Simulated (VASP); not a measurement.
# Which face does Sr expose?, part 2 of 6

Aim: compare the low-index faces of Sr at one level of theory.

VASP 6.6.1; PBEsol; plane waves and PAW (Sr_sv).

So far. Step 3 (The bulk reference, job self-consistent run, k-mesh …): The run ends at a pressure of 0.01 GPa.

## (4) Relaxing the slab, 7 atoms, face Sr(111)

System of this step: Sr(111). The cell holds 7 atoms: 7 Sr. Its edges and angles: a = 4.181 Å, b = 4.181 Å, c = 35.485 Å, α = 90.0°, β = 90.0°, γ = 60.0°. It derives from Sr. 7 layers of fcc Sr, cut at this functional's lattice. Vacuum lies along c.

All atoms relax at the fixed cell.

INCAR

```
SYSTEM = Sr
PREC = Normal
ENCUT = 320
EDIFF = 1E-05
NELM = 120
ISMEAR = 1
SIGMA = 0.15
LREAL = .FALSE.
ALGO = Fast
GGA = PS
NBANDS = 43
LORBIT = 11
LWAVE = .FALSE.
LCHARG = .FALSE.
KPAR = 4
IBRION = 2
NSW = 40
ISIF = 2
EDIFFG = -0.03
POTIM = 0.4
MAXMIX = 40
```

POSCAR

```
Sr
1.0
    4.1814214130      0.0000000000      0.0000000000
    2.0907107065      3.6212171675      0.0000000000
    0.0000000000      0.0000000000     35.4846977226
Sr
7
Direct
    0.0000000000      0.0000000000      0.2113587100
    0.3333333300      0.3333333300      0.3075724700
    0.6666666700      0.6666666700      0.4037862400
    0.0000000000      0.0000000000      0.5000000000
    0.3333333300      0.3333333300      0.5962137600
    0.6666666700      0.6666666700      0.6924275300
    0.0000000000      0.0000000000      0.7886412900
```

KPOINTS

```
Automatic mesh
0
Gamma
9 9 1
0 0 0
```

Potentials, in the order of the species: Sr_sv (PBE family, release 64).

The run is started by

```
$ mpirun -np 4 vasp_std
```

The log of the run:

```text
[banner, memory and clock lines left out]
running    4 mpi-ranks, on    1 nodes
 distrk:  each k-point on    1 cores,    4 groups
 distr:  one band on    1 cores,    1 groups

 POSCAR found type information on POSCAR Sr
 POSCAR found :  1 types and       7 ions
 [... a notice as in an earlier step ...]

 LDA part: xc-table for (Slater+PW92), standard interpolation
 POSCAR, INCAR and KPOINTS ok, starting setup
 FFT: planning ... GRIDC
 FFT: planning ... GRID_SOFT
 FFT: planning ... GRID
 WAVECAR not read
 entering main loop
       N       E                     dE             d eps       ncg     rms          rms(c)
DAV:   1     0.350124328014E+03    0.35012E+03   -0.27194E+04  1392   0.920E+02
DAV:   2     0.294782894818E+02   -0.32065E+03   -0.31577E+03  1164   0.261E+02
DAV:   3    -0.782166033703E+01   -0.37300E+02   -0.36921E+02  1517   0.519E+01
DAV:   4    -0.126052545558E+02   -0.47836E+01   -0.47595E+01  1752   0.198E+01
DAV:   5    -0.129157122206E+02   -0.31046E+00   -0.30987E+00  1584   0.393E+00    0.342E+01
RMM:   6    -0.153517150070E+02   -0.24360E+01   -0.75146E+00  1258   0.391E+00    0.271E+01
RMM:   7    -0.275693821022E+02   -0.12218E+02   -0.14305E+01  1214   0.539E+00    0.426E+01
RMM:   8    -0.123544639781E+02    0.15215E+02   -0.19225E+00  1147   0.389E+00    0.972E+00
RMM:   9    -0.122714425282E+02    0.83021E-01   -0.47070E-01  1356   0.158E+00    0.752E+00
RMM:  10    -0.121183993605E+02    0.15304E+00   -0.27049E-01  1386   0.982E-01    0.302E+00
RMM:  11    -0.120968904639E+02    0.21509E-01   -0.23164E-01  1398   0.672E-01    0.203E+00
RMM:  12    -0.121034263371E+02   -0.65359E-02   -0.10469E-01  1469   0.365E-01    0.178E+00
RMM:  13    -0.121153381235E+02   -0.11912E-01   -0.91210E-02  1665   0.241E-01    0.208E+00
RMM:  14    -0.121345931739E+02   -0.19255E-01   -0.70394E-02  1430   0.235E-01    0.243E+00
RMM:  15    -0.121080571936E+02    0.26536E-01   -0.40143E-02  1345   0.373E-01    0.735E-01
RMM:  16    -0.121095886929E+02   -0.15315E-02   -0.21725E-02  1348   0.154E-01    0.310E-01
RMM:  17    -0.121106072283E+02   -0.10185E-02   -0.10909E-02  1312   0.109E-01    0.334E-01
RMM:  18    -0.121115988050E+02   -0.99158E-03   -0.10116E-02  1307   0.107E-01    0.387E-01
RMM:  19    -0.121117633023E+02   -0.16450E-03   -0.68012E-03  1292   0.817E-02    0.230E-01
RMM:  20    -0.121124019781E+02   -0.63868E-03   -0.60661E-03  1122   0.599E-02    0.269E-01
RMM:  21    -0.121122400161E+02    0.16196E-03   -0.44406E-03  1185   0.701E-02    0.142E-01
RMM:  22    -0.121126135779E+02   -0.37356E-03   -0.37561E-03   987   0.444E-02    0.159E-01
RMM:  23    -0.121127526353E+02   -0.13906E-03   -0.26911E-03  1045   0.418E-02    0.103E-01
RMM:  24    -0.121129929285E+02   -0.24029E-03   -0.23636E-03   936   0.343E-02    0.450E-02
RMM:  25    -0.121132144712E+02   -0.22154E-03   -0.17213E-03   868   0.281E-02    0.133E-02
RMM:  26    -0.121134030882E+02   -0.18862E-03   -0.14976E-03   831   0.236E-02    0.196E-02
RMM:  27    -0.121135332372E+02   -0.13015E-03   -0.11573E-03   663   0.191E-02    0.151E-02
RMM:  28    -0.121136440751E+02   -0.11084E-03   -0.10229E-03   645   0.167E-02    0.181E-02
RMM:  29    -0.121137276246E+02   -0.83549E-04   -0.83269E-04   517   0.143E-02    0.157E-02
RMM:  30    -0.121138035740E+02   -0.75949E-04   -0.76402E-04   479   0.130E-02    0.146E-02
[...]
RMM:  38    -0.121141682931E+02   -0.29258E-04   -0.29466E-04   388   0.827E-03    0.331E-03
RMM:  39    -0.121141934059E+02   -0.25113E-04   -0.25438E-04   340   0.774E-03    0.317E-03
RMM:  40    -0.121142170145E+02   -0.23609E-04   -0.23904E-04   330   0.741E-03    0.440E-03
RMM:  41    -0.121142373521E+02   -0.20338E-04   -0.20606E-04   326   0.714E-03    0.551E-03
RMM:  42    -0.121142566916E+02   -0.19340E-04   -0.19584E-04   320   0.693E-03    0.708E-03
RMM:  43    -0.121142734062E+02   -0.16715E-04   -0.16952E-04   326   0.672E-03    0.811E-03
RMM:  44    -0.121142892983E+02   -0.15892E-04   -0.16124E-04   311   0.649E-03    0.933E-03
RMM:  45    -0.121143030844E+02   -0.13786E-04   -0.13989E-04   311   0.633E-03    0.106E-02
RMM:  46    -0.121143163435E+02   -0.13259E-04   -0.13422E-04   313   0.617E-03    0.121E-02
RMM:  47    -0.121143278664E+02   -0.11523E-04   -0.11655E-04   301   0.596E-03    0.137E-02
RMM:  48    -0.121143388968E+02   -0.11030E-04   -0.11217E-04   304   0.585E-03    0.147E-02
RMM:  49    -0.121143484923E+02   -0.95955E-05   -0.97837E-05   295   0.570E-03
   1 F= -.12114348E+02 E0= -.12114273E+02  d E =-.121143E+02
 curvature:   0.00 expect dE= 0.000E+00 dE for cont linesearch  0.000E+00
 trial: gam= 0.00000 g(F)=  0.664E-03 g(S)=  0.000E+00 ort = 0.000E+00 (trialstep = 0.100E+01)
 search vector abs. value=  0.664E-03
 bond charge predicted
       N       E                     dE             d eps       ncg     rms          rms(c)
DAV:   1    -0.121151005058E+02   -0.76161E-03   -0.67517E-02  1231   0.105E+00    0.978E-02
RMM:   2    -0.121153273834E+02   -0.22688E-03   -0.18401E-03  1173   0.166E-01    0.150E-01
RMM:   3    -0.121152703250E+02    0.57058E-04   -0.19343E-04  1275   0.517E-02    0.111E-01
RMM:   4    -0.121152227670E+02    0.47558E-04   -0.87608E-05  1090   0.272E-02    0.650E-02
RMM:   5    -0.121152192824E+02    0.34846E-05   -0.76519E-05   970   0.211E-02
   2 F= -.12115219E+02 E0= -.12114971E+02  d E =-.870790E-03
[...]
3 F= -.12116970E+02 E0= -.12116991E+02  d E =-.262113E-02
[...]
4 F= -.12120176E+02 E0= -.12120700E+02  d E =-.582744E-02
[...]
5 F= -.12117867E+02 E0= -.12118682E+02  d E =-.351881E-02
 curvature:   8.39 expect dE= 0.346E-02 dE for cont linesearch  0.158E-02
 ZBRENT: bracketing found
 ZBRENT: interpolating
 opt :  14.8975  next Energy=   -12.120774 (dE=-0.643E-02)
 bond charge predicted
       N       E                     dE             d eps       ncg     rms          rms(c)
DAV:   1    -0.121146781884E+02    0.31864E-02   -0.32790E+00  1050   0.727E+00    0.551E-01
RMM:   2    -0.121183583457E+02   -0.36802E-02   -0.61233E-02  1106   0.107E+00    0.149E-01
RMM:   3    -0.121188560182E+02   -0.49767E-03   -0.67878E-03  1582   0.339E-01    0.649E-02
RMM:   4    -0.121190825187E+02   -0.22650E-03   -0.24069E-03  1552   0.161E-01    0.519E-02
RMM:   5    -0.121192104938E+02   -0.12798E-03   -0.11151E-03  1478   0.100E-01    0.369E-02
RMM:   6    -0.121192885667E+02   -0.78073E-04   -0.61622E-04  1383   0.675E-02    0.296E-02
RMM:   7    -0.121193295359E+02   -0.40969E-04   -0.32529E-04  1232   0.488E-02    0.235E-02
RMM:   8    -0.121193579111E+02   -0.28375E-04   -0.20009E-04  1095   0.369E-02    0.204E-02
RMM:   9    -0.121193743263E+02   -0.16415E-04   -0.11551E-04   965   0.283E-02    0.168E-02
RMM:  10    -0.121193811448E+02   -0.68185E-05   -0.74389E-05   893   0.222E-02
   6 F= -.12119381E+02 E0= -.12119825E+02  d E =-.503265E-02
 curvature:  -3.17 expect dE=-0.368E-03 dE for cont linesearch -0.441E-04
 trial: gam= 0.00000 g(F)=  0.116E-03 g(S)=  0.000E+00 ort =-0.962E-04 (trialstep = 0.378E+01)
 search vector abs. value=  0.116E-03
 reached required accuracy - stopping structural energy minimisation
```

Elapsed: 92 s, on 4 MPI ranks of AMD EPYC 9R45, shared host; peak memory 1.1 GiB; 6 min of CPU time.

From OUTCAR (step 4):

```text
  LATTYP: Found a hexagonal cell.
 ALAT       =     4.1814214129
 C/A-ratio  =     8.4862763683

 Subroutine GETGRP returns: Found 12 space group operations
 (whereof 12 operations were pure point group operations)

The static configuration has the point symmetry D_3d.

 Found     12 irreducible k-points:

   k-points           NKPTS =     12   k-points in BZ     NKDIM =     12   number of bands    NBANDS=     43

   dimension x,y,z NGX =    18 NGY =   18 NGZ =  160
   dimension x,y,z NGXF=    36 NGYF=   36 NGZF=  320

   ENCUT  =  320.0 eV  23.52 Ry    4.85 a.u.   6.10  6.10 51.76*2*pi/ulx,y,z

   NELECT =      70.0000    total number of electrons

 E-fermi :   0.4068

 k-point     1 :       0.0000    0.0000    0.0000
  band No.  band energies     occupation
    ...
     31      -2.8363      2.00000
     32      -2.4134      2.00000
     33      -1.9126      2.00000
     34      -1.4133      2.00000
     35      -0.9939      2.00000
     36       0.4939      0.17800
     37       0.5923     -0.07087
     38       0.8389     -0.00036
     39       1.1451     -0.00000
     40       1.5464     -0.00000
    ...

 k-point     2 :       0.1111    0.0000    0.0000
  band No.  band energies     occupation
    ...
     31      -2.6566      2.00000
     32      -2.2381      2.00000
     33      -1.7402      2.00000
     34      -1.2384      2.00000
     35      -0.8075      2.00000
     36       0.4903      0.20054
     37       0.6305     -0.05609
     38       0.8764     -0.00009
     39       1.1611     -0.00000
     40       1.5253     -0.00000
    ...

  Total        0.3796612      0.3796612     -0.4788613      0.0000000     -0.0000000      0.0000000
  in kB        1.1321062      1.1321062     -1.4279096      0.0000000     -0.0000000      0.0000000
  external PRESSURE =       0.2787676 kB  Pullay stress =       0.0000000 kB

  energy-cutoff  :      320.00
  volume of cell :      537.30
      direct lattice vectors                 reciprocal lattice vectors
     4.181421413  0.000000000  0.000000000     0.239153126 -0.138075121  0.000000000
     2.090710706  3.621217167  0.000000000     0.000000000  0.276150243  0.000000000
     0.000000000  0.000000000 35.484697723     0.000000000  0.000000000  0.028181162

 POSITION                                       TOTAL-FORCE (eV/Angst)
 -----------------------------------------------------------------------------------
      0.00000      0.00000      7.54042         0.000000     -0.000000      0.004375
      2.09071      1.20707     10.87959         0.000000      0.000000      0.029019
      4.18142      2.41414     14.32395         0.000000      0.000000     -0.025347
      0.00000      0.00000     17.74235         0.000000      0.000000     -0.000000
      2.09071      1.20707     21.16075        -0.000000     -0.000000      0.025347
      4.18142      2.41414     24.60511        -0.000000     -0.000000     -0.029019
      0.00000      0.00000     27.94428        -0.000000      0.000000     -0.004375
 -----------------------------------------------------------------------------------
    total drift:                                0.000000      0.000000      0.000000

  FREE ENERGIE OF THE ION-ELECTRON SYSTEM (eV)
  ---------------------------------------------------
  free  energy   TOTEN  =       -12.1193811448 eV

  energy  without entropy=      -12.1207116888  energy(sigma->0) =      -12.11982466

 total charge
# of ion       s       p       d       tot
------------------------------------------
    1        2.074   5.668   0.133   7.875
    2        2.068   5.676   0.148   7.892
    3        2.067   5.676   0.145   7.888
    4        2.067   5.677   0.145   7.889
    5        2.067   5.676   0.145   7.888
    6        2.068   5.676   0.148   7.892
    7        2.074   5.668   0.133   7.875
--------------------------------------------------
tot         14.487  39.717   0.995  55.199

[... 1 part as in an earlier step ...]

[... 7 further parts left out ...]
```

The run keeps the 12 symmetry operations of its start, so it cannot find a distortion of lower symmetry.

The steps of the relaxation:

```csv
step,energy less that of the first step (eV),largest force (eV/Å)
1,0.0000,0.0703
2,-0.0009,0.0735
3,-0.0026,0.0678
4,-0.0058,0.0493
5,-0.0035,0.0634
6,-0.0050,0.0290
```

The atoms that moved most (Å):

```csv
atom,dx,dy,dz,length
Sr7,0.000,0.000,-0.040,0.040
Sr1,0.000,0.000,0.040,0.040
Sr6,0.000,0.000,0.035,0.035
Sr2,0.000,0.000,-0.035,0.035
```

The relaxed structure:

```cif
data_structure
_symmetry_space_group_name_H-M 'P 1'
_symmetry_Int_Tables_number 1
_cell_length_a 4.1814
_cell_length_b 4.1814
_cell_length_c 35.4847
_cell_angle_alpha 90.000
_cell_angle_beta 90.000
_cell_angle_gamma 60.000
_cell_volume 537.30
loop_
_atom_site_label
_atom_site_type_symbol
_atom_site_fract_x
_atom_site_fract_y
_atom_site_fract_z
_atom_site_occupancy
Sr1 Sr 0.00000 0.00000 0.21250 1
Sr2 Sr 0.33333 0.33333 0.30660 1
Sr3 Sr 0.66667 0.66667 0.40367 1
Sr4 Sr 0.00000 0.00000 0.50000 1
Sr5 Sr 0.33333 0.33333 0.59633 1
Sr6 Sr 0.66667 0.66667 0.69340 1
Sr7 Sr 0.00000 0.00000 0.78750 1
```

Numbers from this step:

```yaml
electronic_cycles: 108
electrons: 70
free_energy_toten: -12.12 eV
energy_at_zero_smearing: -12.12 eV
fermi_energy: 0.4068 eV
```

The run ended after 6 ionic steps, 0.005 eV below its first step, once the forces on the free atoms met EDIFFG = -0.03.

[end of part 2 of 6]

[Lines on the potential files, build, host, timing and source positions are cut from VASP's logs without a mark.]

[Logs are printed without paths, hosts, clocks, repeated set-up lines and the standing remarks that a program may print on its own settings, such as how far it seeks lower states.]

[Hosts, paths, dates, database ids (printed as entryN), source tags and the programs' standing remarks are cut or masked in the printed files.]

[Runs that stopped without an error message from VASP are left out.]

[In band tables of VASP the shares of atoms and orbitals are scaled to a sum of 1 inside the atoms' spheres.]
